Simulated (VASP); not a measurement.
# MnO2 (Pyrolusite): structure and properties in VASP, part 9 of 16

Wanted: the relaxed cell of MnO2 (Pyrolusite) and its properties. The start is a cell from a database of measured crystal structures.

VASP 6.6.1, plane waves and PAW; the level of theory is named at each step.

Still holding for the runs below: The magnetic order is the lowest of the few collinear ones that converged above; longer or canted patterns were not tried.

So far, gap on the k-mesh (eV): step 2 (magnetic order: ferromagnetic) 0.127; step 3 (magnetic order: antiferromagnetic within the cell) 0.376; step 6 (magnetic order: antiferromagnetic, q = (1/2, 1/2, 0)) 0.251; step 8 (full relaxation (r2SCAN + rVV10)) 0.383.

**10. Density, ELF and potential (r2SCAN + rVV10)**

Level of this step: r2SCAN with rVV10, spin-polarised from an antiferromagnetic start; plane waves and PAW (Mn_pv, O) (VASP).

A single point on the relaxed cell gives a clean self-consistent state, with density, ELF and potential written out.

The input, INCAR:

```
SYSTEM = MnO2
PREC = Accurate
ENCUT = 520
EDIFF = 1E-06
NELM = 100
ISMEAR = 0
SIGMA = 0.05
LREAL = .FALSE.
ALGO = Normal
METAGGA = R2SCAN
LUSE_VDW = .TRUE.
IVDW_NL = 2
BPARAM = 11.95
CPARAM = 0.0093
LASPH = .TRUE.
NBANDS = 34
ISPIN = 2
MAGMOM = 2.71 -2.71 -0.04 0.04 -0.04 0.04
LMAXMIX = 4
LORBIT = 11
LWAVE = .FALSE.
LCHARG = .TRUE.
ISIF = 2
LELF = .TRUE.
LVHAR = .TRUE.
```

The input, POSCAR:

```
MnO2
1.0
    4.3755429971      0.0000000000      0.0000000000
    0.0000000000      4.3755429971      0.0000000000
    0.0000000000      0.0000000000      2.8621429780
Mn O
2 4
Direct
    0.0000000000      0.0000000000      0.0000000000
    0.5000000000      0.5000000000      0.5000000000
    0.3045473266      0.3045473266      0.0000000000
    0.1954526734      0.8045473266      0.5000000000
    0.6954526734      0.6954526734      0.0000000000
    0.8045473266      0.1954526734      0.5000000000
```

The input, KPOINTS:

```
Automatic mesh
0
Gamma
5 5 8
0 0 0
```

Potentials, in the order of the species: Mn_pv and O (PBE family, release 64).

The run is started by

```
mpirun -np 8 vasp_std
```

Log:

```text
[banner, memory and clock lines left out]
running    8 mpi-ranks, on    1 nodes
 distrk:  each k-point on    8 cores,    1 groups
 distr:  one band on    1 cores,    8 groups

 POSCAR found type information on POSCAR MnO
 POSCAR found :  2 types and       6 ions
 [... a notice as in an earlier step ...]

 [... a notice as in an earlier step ...]

 [... a notice as in an earlier step ...]

 LDA part: xc-table for (None), standard interpolation
|                                                                             |
|           W    W    AA    RRRRR   N    N  II  N    N   GGGG   !!!           |
|           W    W   A  A   R    R  NN   N  II  NN   N  G    G  !!!           |
|           W    W  A    A  R    R  N N  N  II  N N  N  G       !!!           |
|           W WW W  AAAAAA  RRRRR   N  N N  II  N  N N  G  GGG   !            |
|           WW  WW  A    A  R   R   N   NN  II  N   NN  G    G                |
|           W    W  A    A  R    R  N    N  II  N    N   GGGG   !!!           |
|                                                                             |
|     The number of bands has been changed from the values supplied in        |
|     The orbitals not found in the WAVECAR file will be initialized with     |
|     random numbers, which is usually adequate. For correlated               |
|     calculations, however, you should redo the groundstate calculation.     |
|     I found NBANDS = 34. Now, NBANDS = 40.                                  |
|                                                                             |

 POSCAR, INCAR and KPOINTS ok, starting setup
 FFT: planning ... GRIDC
 FFT: planning ... GRID_SOFT
 FFT: planning ... GRID
 WAVECAR not read
 entering main loop
       N       E                     dE             d eps       ncg     rms          rms(c)
Total rVV10 correction in eV:      1.2076701    50.7297694
DAV:   1     0.605378531810E+03    0.60538E+03   -0.27042E+04  4864   0.155E+03
DAV:   2    -0.366601898504E+02   -0.64204E+03   -0.58827E+03  4912   0.472E+02
DAV:   3    -0.926313023794E+02   -0.55971E+02   -0.54844E+02  5488   0.151E+02
DAV:   4    -0.935273105945E+02   -0.89601E+00   -0.89454E+00  5424   0.202E+01
DAV:   5    -0.935361274590E+02   -0.88169E-02   -0.88163E-02  5424   0.203E+00    0.463E+01
Total rVV10 correction in eV:      1.2394400    50.7297660
DAV:   6    -0.682374546339E+02    0.25299E+02   -0.57760E+01  5728   0.935E+01    0.428E+01
Total rVV10 correction in eV:      1.2468560    50.7297668
DAV:   7    -0.659019912869E+02    0.23355E+01   -0.37499E+01  5304   0.779E+01    0.195E+01
Total rVV10 correction in eV:      1.2630137    50.7297661
DAV:   8    -0.641415047772E+02    0.17605E+01   -0.24500E+00  5488   0.198E+01    0.696E+00
Total rVV10 correction in eV:      1.2733206    50.7297662
DAV:   9    -0.642288139396E+02   -0.87309E-01   -0.68367E-01  5872   0.957E+00    0.372E+00
Total rVV10 correction in eV:      1.2757519    50.7297663
DAV:  10    -0.642275742953E+02    0.12396E-02   -0.20321E-01  5296   0.404E+00    0.101E+00
Total rVV10 correction in eV:      1.2757177    50.7297662
DAV:  11    -0.642282321643E+02   -0.65787E-03   -0.15616E-02  5416   0.922E-01    0.453E-01
Total rVV10 correction in eV:      1.2760263    50.7297662
DAV:  12    -0.642287810180E+02   -0.54885E-03   -0.21110E-03  5648   0.299E-01    0.227E-01
Total rVV10 correction in eV:      1.2762882    50.7297662
DAV:  13    -0.642285839841E+02    0.19703E-03   -0.16274E-04  5552   0.230E-01    0.945E-02
Total rVV10 correction in eV:      1.2765388    50.7297662
DAV:  14    -0.642285706283E+02    0.13356E-04   -0.98158E-05  5496   0.131E-01    0.357E-02
Total rVV10 correction in eV:      1.2765696    50.7297662
DAV:  15    -0.642285815855E+02   -0.10957E-04   -0.25870E-05  5576   0.482E-02    0.939E-03
Total rVV10 correction in eV:      1.2765530    50.7297662
DAV:  16    -0.642285806537E+02    0.93189E-06   -0.64636E-06  4944   0.165E-02
Total rVV10 correction in eV:      1.2765257    50.7297662
Total rVV10 correction in eV:      1.2765425    50.7297662
   1 F= -.64228581E+02 E0= -.64228581E+02  d E =-.160999E-09  mag=     0.0000
```

Elapsed: 43 s, on 8 MPI ranks of Intel Xeon Platinum 8488C (Sapphire Rapids), shared host; peak memory 1.3 GiB.

From OUTCAR (step 10):

```text
   k-points           NKPTS =     30   k-points in BZ     NKDIM =     30   number of bands    NBANDS=     40

   NELECT =      50.0000    total number of electrons

 E-fermi :   5.1754

 spin component 1
 k-point     1 :       0.0000    0.0000    0.0000
  band No.  band energies     occupation
    ...
     21       3.0508      1.00000
     22       3.5379      1.00000
     23       4.0714      1.00000
     24       4.1506      1.00000
     25       4.7420      1.00000
     26       5.3657      0.00000
     27       6.1082      0.00000
     28       6.8173      0.00000
     29       7.7911      0.00000
     30       8.7968      0.00000
    ...

 k-point     2 :       0.2000    0.0000    0.0000
  band No.  band energies     occupation
    ...
     21       2.7674      1.00000
     22       3.4715      1.00000
     23       3.6709      1.00000
     24       3.9730      1.00000
     25       4.5688      1.00000
     26       6.0802      0.00000
     27       6.3924      0.00000
     28       6.9911      0.00000
     29       7.7551      0.00000
     30       8.6063      0.00000
    ...

  Total       -0.0191493     -0.0191493     -0.0031223      0.0000000      0.0000000      0.0000000
  in kB       -0.5598967     -0.5598967     -0.0912908      0.0000000      0.0000000      0.0000000
  external PRESSURE =      -0.4036948 kB  Pullay stress =       0.0000000 kB

 POSITION                                       TOTAL-FORCE (eV/Angst)
 -----------------------------------------------------------------------------------
      0.00000      0.00000      0.00000         0.000000      0.000000      0.000000
      2.18777      2.18777      1.43107         0.000000      0.000000      0.000000
      1.33256      1.33256      0.00000        -0.001497     -0.001497      0.000000
      0.85521      3.52033      1.43107         0.001497     -0.001497      0.000000
      3.04298      3.04298      0.00000         0.001497      0.001497     -0.000000
      3.52033      0.85521      1.43107        -0.001497      0.001497     -0.000000
 -----------------------------------------------------------------------------------
    total drift:                                0.000000      0.000000      0.000000

  FREE ENERGIE OF THE ION-ELECTRON SYSTEM (eV)
  ---------------------------------------------------
  free  energy   TOTEN  =       -64.2285806537 eV

  energy  without entropy=      -64.2285806535  energy(sigma->0) =      -64.22858065

 magnetization (x)
# of ion       s       p       d       tot
------------------------------------------
    1        0.011   0.022   2.662   2.696
    2       -0.011  -0.022  -2.662  -2.696
    3       -0.002  -0.041   0.000  -0.043
    4        0.002   0.041   0.000   0.043
    5       -0.002  -0.041   0.000  -0.043
    6        0.002   0.041   0.000   0.043
--------------------------------------------------
tot          0.000   0.000   0.000   0.000

[... 8 parts as in an earlier step ...]

[... 11 further parts left out ...]
```

With spin, VASP writes an ELF for each channel.

Numbers from this step:

* SCF cycles: 16
* bands: 40
* Fermi energy: 5.175 eV
* pressure: -0.04037 GPa
* least direct gap on the k-mesh, within one spin: 0.5216 eV
* gap on the k-mesh: 0.3838 eV

Valence electrons inside each PAW sphere by angular momentum. Sphere charges, by row:

```
atom  s (e)  p (e)  d (e)  tot (e)
 Mn1  0.387  6.479  4.846    11.71
 Mn2  0.387  6.479  4.846    11.71
  O3  1.573  3.501      0    5.074
  O4  1.573  3.501      0    5.074
  O5  1.573  3.501      0    5.074
  O6  1.573  3.501      0    5.074
```

Spin density in the ab plane at fractional z = 0.000, with atoms of Mn and O within 0.2 Å of it.

Ten even steps from '_' (-0.2 e/Å³) to '@' (4.2 e/Å³), each cell a mean:
```
%%++..__________________..==
--::______________________..
____________________________
____________________________
____________________________
____________________________
____________________________
____________________________
____________________________
____________________________
____________________________
..________________________..
**::____________________::++
@@**..__________________--%%
```
Columns run along a (4.4 Å), rows up along b (4.4 Å). Atoms in or near the plane, at fractional coordinates: Mn at (0.00, 0.00), O at (0.30, 0.30), O at (0.70, 0.70).

ELF of up spins in the ab plane at fractional z = 0.000, with atoms of Mn and O within 0.2 Å of it. It is the smooth field of the valence electrons, not physical close to the nuclei.

Ten even steps from '_' (0.01) to '@' (0.84), each cell a mean:
```
__::::..______..--==--..::..
----..________==%%@@%%++::::
....________::%%@@@@@@@@++..
____________::%%@@****@@%%--
____________::##@@****@@@@==
______........==%%@@@@@@%%--
____--****==::..==##%%%%==..
__==%%@@@@%%**::..::::::____
..**@@@@##%%%%==..__________
..++@@%%==##@@**..__________
..--%%@@%%@@@@**..________..
--::==%%@@@@%%--________..::
..::::--++**==________..--::
__..--......__________..--__
```
Columns run along a (4.4 Å), rows up along b (4.4 Å). Atoms in or near the plane, at fractional coordinates: Mn at (0.00, 0.00), O at (0.30, 0.30), O at (0.70, 0.70).

Electrostatic potential energy in the ab plane at fractional z = 0.000, with atoms of Mn and O within 0.2 Å of it. With pseudopotentials it is smooth inside the atoms' cores, unlike the true potential.

Values in eV, 14 rows by 14 columns, each cell a mean:
```
-52 -45 -27  -6   2   5   6   6   6   4   0 -13 -36 -49
-39 -32 -15  -1   3   5   6   6   4  -1  -3  -7 -24 -36
-15 -10  -2   2   4   5   5   3  -9 -34 -36 -16  -7 -13
  0   1   2   4   4   4   4  -1 -29 -50 -50 -36  -3   0
  4   4   4   4   4   3   2  -2 -30 -52 -50 -34  -1   4
  6   6   5   5   4   2   1  -1 -10 -30 -29  -9   4   6
  6   6   5   4   2   1   0   0  -1  -2  -1   3   6   6
  6   6   3  -8 -19 -13  -3   0   1   2   4   5   6   6
  5   4  -5 -36 -49 -42 -13   1   2   3   4   5   5   5
  2   1 -13 -47 -47 -49 -19   2   4   4   4   4   3   2
 -8  -5  -8 -35 -47 -36  -8   4   5   4   4   2  -1  -6
-31 -24 -11  -8 -13  -5   3   5   5   4   2  -2 -15 -27
-49 -43 -24  -5   1   4   6   6   6   4   1 -10 -32 -45
-54 -49 -31  -8   2   5   6   6   6   4   0 -15 -39 -52
```
Columns run along a (4.4 Å; values clipped at the 3rd and 97th percentile), rows up along b (4.4 Å). Atoms in or near the plane, at fractional coordinates: Mn at (0.00, 0.00), O at (0.30, 0.30), O at (0.70, 0.70).

In this run the pressure is -0.04 GPa, small enough to go on.

(Part 9 of 16 ends here.)

[Lines on the potential files, build, host, timing and source positions are cut from VASP's logs without a mark.]

[Logs are printed without paths, hosts, clocks, repeated set-up lines and the standing remarks that a program may print on its own settings, such as how far it seeks lower states.]

[Hosts, paths, dates, database ids (printed as entryN), source tags and the programs' standing remarks are cut or masked in the printed files.]

[A measured line is paired with the nearest computed mode of its activity, which favours agreement.]

[In band tables of VASP the shares of atoms and orbitals are scaled to a sum of 1 inside the atoms' spheres.]
